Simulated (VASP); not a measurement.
# Ca3Y (Pm-3m) in VASP: a series of runs

Runs on Ca3Y. Level: PBEsol. Tasks: single point.

Everything below comes from runs of VASP 6.6.1. Logs are shortened: lines on timing, memory, paths and dates and some standing lists are left out, and cuts for length are marked.

## Step 1: The cell of the first run

Symmetry: Pm-3m, No. 221, cubic system. The conventional cell has a = 5.335 Å, b = 5.335 Å, c = 5.335 Å, α = 90.00°, β = 90.00°, γ = 90.00°. Within 5.0 Å of Y (site symmetry m-3m) lie 12 Ca at 3.77 Å. Ca (site symmetry 4/mmm) has 4 Y at 3.77 Å and 8 Ca at 3.77 Å within 5.0 Å.

## Step 2: Single point, PBEsol

File INCAR:

```
SYSTEM = Ca3Y
PREC     = Accurate       ! precision mode
ENCUT    = 520            ! plane-wave cutoff, eV
EDIFF    = 1E-7           ! SCF threshold, eV
ISMEAR   = 1              ! smearing method
SIGMA    = 0.05           ! smearing width, eV
LREAL    = .False.        ! projectors in reciprocal space
LASPH    = .True.         ! aspherical terms in the spheres
NELM     = 100            ! most SCF steps
ALGO     = Normal         ! electronic algorithm
ISIF     = 2              ! what is computed and relaxed
LWAVE    = .False.        ! write WAVECAR
LCHARG   = .False.        ! write CHGCAR
GGA      = PS             ! functional
NBANDS   = 28             ! bands
```

File KPOINTS:

```
Automatic mesh
0
Gamma
  3 3 3
  0 0 0
```

File POSCAR:

```
Ca3Y
1.0
    5.3349337479      0.0000000000      0.0000000000
    0.0000000000      5.3349337479      0.0000000000
    0.0000000000      0.0000000000      5.3349337479
Y Ca
1 3
Direct
    0.0000000000      0.0000000000      0.0000000000
    0.0000000000      0.5000000000      0.5000000000
    0.5000000000      0.0000000000      0.5000000000
    0.5000000000      0.5000000000      0.0000000000
```

Potentials or basis: VASP PAW PBE potentials, release 64 (Y_sv, Ca_sv).

Run with:

```
cat potpaw_PBE.64/Y_sv/POTCAR potpaw_PBE.64/Ca_sv/POTCAR > POTCAR
mpirun -np 1 vasp_std > vasp.out
```

OUTCAR:

```text
SYSTEM = Ca3Y
   PREC = Accurate
   ENCUT = 520
   EDIFF = 1E-7
   ISMEAR = 1
   LREAL = .False.
   LASPH = .True.
   NELM = 100
   ISIF = 2
   GGA = PS

 ion  position               nearest neighbor table
   1  0.000  0.000  0.000-
   2  0.000  0.500  0.500-
   3  0.500  0.000  0.500-
   4  0.500  0.500  0.000-

  LATTYP: Found a simple cubic cell.
 ALAT       =     5.3349337479

  Lattice vectors:

 A1 = (   5.3349337479,   0.0000000000,   0.0000000000)
 A2 = (   0.0000000000,   5.3349337479,   0.0000000000)
 A3 = (   0.0000000000,   0.0000000000,   5.3349337479)

Analysis of symmetry for initial positions (statically):
=====================================================================
 Subroutine PRICEL returns:
 Original cell was already a primitive cell.

 Routine SETGRP: Setting up the symmetry group for a
 simple cubic supercell.

 Subroutine GETGRP returns: Found 48 space group operations
 (whereof 48 operations were pure point group operations)
 out of a pool of 48 trial point group operations.

The static configuration has the point symmetry O_h .

Analysis of symmetry for dynamics (positions and initial velocities):
=====================================================================
 Subroutine PRICEL returns:
 Original cell was already a primitive cell.

 Routine SETGRP: Setting up the symmetry group for a
 simple cubic supercell.

 Subroutine GETGRP returns: Found 48 space group operations
 (whereof 48 operations were pure point group operations)
 out of a pool of 48 trial point group operations.

The dynamic configuration has the point symmetry O_h .

 Subroutine INISYM returns: Found 48 space group operations
 (whereof 48 operations are pure point group operations),
 and found     1 'primitive' translations

----------------------------------------------------------------------------------------

                                     Primitive cell

  volume of cell :     151.8403

  direct lattice vectors                    reciprocal lattice vectors
     5.334933748  0.000000000  0.000000000     0.187443752  0.000000000  0.000000000
     0.000000000  5.334933748  0.000000000     0.000000000  0.187443752  0.000000000
     0.000000000  0.000000000  5.334933748     0.000000000  0.000000000  0.187443752

  length of vectors
     5.334933748  5.334933748  5.334933748     0.187443752  0.187443752  0.187443752

  position of ions in fractional coordinates (direct lattice)
     0.000000000  0.000000000  0.000000000
     0.000000000  0.500000000  0.500000000
     0.500000000  0.000000000  0.500000000
     0.500000000  0.500000000  0.000000000

  ion indices of the primitive-cell ions
   primitive index   ion index
                 1           1
                 2           2
                 3           3
                 4           4

----------------------------------------------------------------------------------------

 KPOINTS: Automatic mesh

Automatic generation of k-mesh.
 Grid dimensions read from file:
 generate k-points for:    3    3    3

 Generating k-lattice:

  Cartesian coordinates                     Fractional coordinates (reciprocal lattice)
     0.062481251  0.000000000  0.000000000     0.333333333  0.000000000  0.000000000
     0.000000000  0.062481251  0.000000000     0.000000000  0.333333333  0.000000000
     0.000000000  0.000000000  0.062481251     0.000000000  0.000000000  0.333333333

  Length of vectors
     0.062481251  0.062481251  0.062481251

  Shift w.r.t. Gamma in fractional coordinates (k-lattice)
     0.000000000  0.000000000  0.000000000

 Subroutine IBZKPT returns following result:
 ===========================================

 Found      4 irreducible k-points:

 Following reciprocal coordinates:
            Coordinates               Weight
  0.000000  0.000000  0.000000      1.000000
  0.333333  0.000000  0.000000      6.000000
  0.333333  0.333333  0.000000     12.000000
  0.333333  0.333333  0.333333      8.000000
   k-points           NKPTS =      4   k-points in BZ     NKDIM =      4   number of bands    NBANDS=     28
   number of dos      NEDOS =    301   number of ions     NIONS =      4
   total plane-waves  NPLWV =  64000
   dimension x,y,z NGX =    40 NGY =   40 NGZ =   40
   dimension x,y,z NGXF=    80 NGYF=   80 NGZF=   80
   ions per type =               1   3
   NGX,Y,Z   is equivalent  to a cutoff of  12.46, 12.46, 12.46 a.u.
   NGXF,Y,Z  is equivalent  to a cutoff of  24.93, 24.93, 24.93 a.u.
 SYSTEM =  Ca3Y
   PREC   = accura    normal or accurate (medium, high low for compatibility)
   ISTART =      0    job   : 0-new  1-cont  2-samecut
   ICHARG =      2    charge: 1-file 2-atom 10-const
   ISPIN  =      1    spin polarized calculation?
   LNONCOLLINEAR =      F non collinear calculations
   LSORBIT =      F    spin-orbit coupling
   LASPH  =      T    aspherical Exc in radial PAW
   ENCUT  =  520.0 eV  38.22 Ry    6.18 a.u.   9.92  9.92  9.92*2*pi/ulx,y,z
   NELM   =    100;   NELMIN=  2; NELMDL= -5     # of ELM steps
   EDIFF  = 0.1E-06   stopping-criterion for ELM
   LREAL  =      F    real-space projection
   EDIFFG = 0.1E-05   stopping-criterion for IOM
   NSW    =      0    number of steps for IOM
   IBRION =     -1    ionic relax: 0-MD 1-quasi-New 2-CG
   NFREE  =      0    steps in history (QN), initial steepest desc. (CG)
   ISIF   =      2    stress and relaxation
   ISYM   =      2    0-nonsym 1-usesym 2-fastsym
   POTIM  = 0.5000    time-step for ionic-motion
   TEBEG  =    0.0;   TEEND  =   0.0 temperature during run
   PSTRESS=    0.0 pullay stress
   NELECT =      41.0000    total number of electrons
   NUPDOWN=      -1.0000    fix difference up-down
   EMIN   =  10.00;   EMAX   =-10.00  energy-range for DOS
   EFERMI =   0.00;   METHOD = LEGACY
   ISMEAR =     1;   SIGMA  =   0.05  broadening in eV -4-tet -1-fermi 0-gaus
   EFERMI_NEDOS =   21; number of points for ismear=-14 and -15
   IALGO  =     38    algorithm
   IMIX   =      4    mixing-type and parameters
     AMIX     =   0.40;   BMIX     =  1.00
     AMIX_MAG =   1.60;   BMIX_MAG =  1.00
  volume/ion in A,a.u.               =      37.96       256.17
  Fermi-wavevector in a.u.,A,eV,Ry     =   1.058133  1.999582 15.233712  1.119646
  Thomas-Fermi vector in A             =   2.193432
   LORBIT       =      0    0 simple, 1 ext, 2 COOP (PROOUT), +10 PAW based schemes
   GGA     = PS    functional components
   LHFCALC =     F    Hartree Fock is set to
   AEXX    =    0.0000 exact exchange contribution
   IVDW    =     0    specifies the selected vdW correction
   LEPSILON=     F    determine dielectric tensor
   LRPA    =     F    only Hartree local field effects (RPA)
 non-spin polarized calculation
 Methfessel and Paxton  Order N= 1 SIGMA  =   0.05
  energy-cutoff  :      520.00
  volume of cell :      151.84
 maximum number of plane-waves:      4108
 NGX is ok and might be reduce to    40
   NGX = 19   NGY = 19   NGZ = 19

 number of electron      40.9999986 magnetization

 Free energy of the ion-electron system (eV)
  ---------------------------------------------------
  ext. energy  EPLUGINS =         0.00000000
  ---------------------------------------------------
  free energy    TOTEN  =       -12.67688142 eV

  energy without entropy =      -12.67367181  energy(sigma->0) =      -12.67581155

 E-fermi :   2.3165     XC(G=0):  -8.3709

 val. band max:        2.2933416289   @ k =   0.3333   0.3333   0.3333
 cond. band min:       2.3690678180   @ k =   0.0000   0.0000   0.0000
 fundamental gap:      0.0757261890
 Fermi energy:         2.3165079809

 k-point     1 :       0.0000    0.0000    0.0000
  band No.  band energies     occupation
      1     -41.2615      2.00000
      2     -39.1256      2.00000
      3     -39.1027      2.00000
      4     -39.1027      2.00000
      5     -21.2235      2.00000
      6     -21.2235      2.00000
[... 20 lines left out ...]
     27       4.5771      0.00000
     28       4.5771      0.00000

 k-point     2 :       0.3333    0.0000    0.0000
  band No.  band energies     occupation
      1     -41.2614      2.00000
      2     -39.1208      2.00000
      3     -39.1076      2.00000
      4     -39.1027      2.00000
      5     -21.2209      2.00000
      6     -21.2207      2.00000
[... 20 lines left out ...]
     27       3.9821      0.00000
     28       4.8843      0.00000

 k-point     3 :       0.3333    0.3333    0.0000
  band No.  band energies     occupation
      1     -41.2614      2.00000
      2     -39.1168      2.00000
      3     -39.1084      2.00000
      4     -39.1058      2.00000
      5     -21.2242      2.00000
      6     -21.2212      2.00000
[... 20 lines left out ...]
     27       3.6555      0.00000
     28       4.4391      0.00000

 k-point     4 :       0.3333    0.3333    0.3333
  band No.  band energies     occupation
      1     -41.2613      2.00000
      2     -39.1141      2.00000
      3     -39.1084      2.00000
      4     -39.1084      2.00000
      5     -21.2264      2.00000
      6     -21.2264      2.00000
[... 20 lines left out ...]
     27       3.9371      0.00000
     28       4.6492      0.00000

------------------------ aborting loop because EDIFF is reached ----------------------------------------

  FORCE on cell =-STRESS in cart. coord.  units (eV):
  Direction    XX          YY          ZZ          XY          YZ          ZX
  --------------------------------------------------------------------------------------
  -------------------------------------------------------------------------------------
  Total        0.0339542      0.0339542      0.0339542     -0.0000000      0.0000000      0.0000000
  in kB        0.3582750      0.3582750      0.3582750     -0.0000000      0.0000000      0.0000000
  external PRESSURE =       0.3582750 kB  Pullay stress =       0.0000000 kB

 VOLUME and BASIS-vectors are now :
 -----------------------------------------------------------------------------
  energy-cutoff  :      520.00
  volume of cell :      151.84
      direct lattice vectors                 reciprocal lattice vectors
     5.334933748  0.000000000  0.000000000     0.187443752  0.000000000  0.000000000
     0.000000000  5.334933748  0.000000000     0.000000000  0.187443752  0.000000000
     0.000000000  0.000000000  5.334933748     0.000000000  0.000000000  0.187443752

 POSITION                                       TOTAL-FORCE (eV/Angst)
 -----------------------------------------------------------------------------------
      0.00000      0.00000      0.00000         0.000000      0.000000      0.000000
      0.00000      2.66747      2.66747         0.000000      0.000000      0.000000
      2.66747      0.00000      2.66747         0.000000      0.000000      0.000000
      2.66747      2.66747      0.00000         0.000000      0.000000      0.000000
 -----------------------------------------------------------------------------------
    total drift:                               -0.000000      0.000000     -0.000000

  FREE ENERGIE OF THE ION-ELECTRON SYSTEM (eV)
  ---------------------------------------------------
  free  energy   TOTEN  =       -12.6768814170 eV

  energy  without entropy=      -12.6736718115  energy(sigma->0) =      -12.67581155
```

It took 46 s on 1 thread of AMD EPYC 7R13, shared host; peak memory 0.21 GiB.

Results:

* Free energy: -12.6769 eV
* Pressure: 0.0 GPa
* Band gap on the k mesh: zero (an odd number of electrons rules out a gap without spin polarisation)

Levels at points of the mesh, in eV from the Fermi level:
```
           k point  band 18  band 19  band 20  band 21  band 22  band 23
(0.00, 0.00, 0.00)    -0.97    -0.97    -0.62     0.05     0.05     0.05
```

Caveat: the k points lie up to 0.39 Å⁻¹ apart, too coarse for converged energies and pressures of a metal; the PAW data sets were made with another functional, which shifts forces and pressure a little.

## Step 3: Single point, PBEsol

This run uses another cell than the first one, of 37.33 Å³/atom.

File INCAR:

```
SYSTEM = Ca3Y
  ALGO = Normal
  EDIFF = 1E-6
  ENCUT = 520
  GGA = PS
  ISIF = 2
  ISMEAR = 1
  LASPH = .TRUE.
  LCHARG = .TRUE.
  LELF = .TRUE.
  LREAL = .FALSE.
  LVHAR = .TRUE.
  LWAVE = .FALSE.
  NBANDS = 28
  NELM = 100
  PREC = Accurate
  SIGMA = 0.05
```

File KPOINTS:

```
k-points
0
G
  4 4 4
  0 0 0
```

File POSCAR:

```
Ca3Y
1.0
    5.3053433239      0.0000000000      0.0000000000
    0.0000000000      5.3053433239      0.0000000000
    0.0000000000      0.0000000000      5.3053433239
Y Ca
1 3
Direct
    0.0000000000      0.0000000000      0.0000000000
    0.0000000000      0.5000000000      0.5000000000
    0.5000000000      0.0000000000      0.5000000000
    0.5000000000      0.5000000000      0.0000000000
```

Potentials or basis: VASP PAW PBE potentials, release 64 (Y_sv, Ca_sv).

Run with:

```
cat potpaw_PBE.64/Y_sv/POTCAR potpaw_PBE.64/Ca_sv/POTCAR > POTCAR
mpirun -np 1 vasp_std > vasp.out
```

Run time: 59 s. Hardware: 1 thread of AMD EPYC 7R13, shared host; peak memory 0.23 GiB.

Results (log left out):

| Quantity | Value |
| --- | --- |
| Free energy | -12.7004 eV |
| Pressure | 0.3 GPa |
| Band gap on the k mesh | zero (an odd number of electrons rules out a gap without spin polarisation) |

Levels at points of the mesh, in eV from the Fermi level:
```csv
k point,band 17,band 18,band 19,band 20,band 21,band 22,band 23,band 24
"(0.00, 0.00, 0.00)",-4.35,-1.02,-1.02,-0.62,0.03,0.03,0.03,1.28
"(0.50, 0.00, 0.00)",-2.97,-2.71,-0.43,0.19,0.22,0.22,0.55,0.83
"(0.50, 0.50, 0.00)",-1.80,-1.70,-1.45,-1.45,0.39,0.39,0.71,1.03
"(0.50, 0.50, 0.50)",-1.35,-1.35,-1.35,-1.31,-0.01,0.04,0.04,0.04
```

Caveat: the PAW data sets were made with another functional, which shifts forces and pressure a little.

(Part 1 of 2 ends here.)

The gap in the log of VASP goes by the Fermi energy; the results here count the filled bands.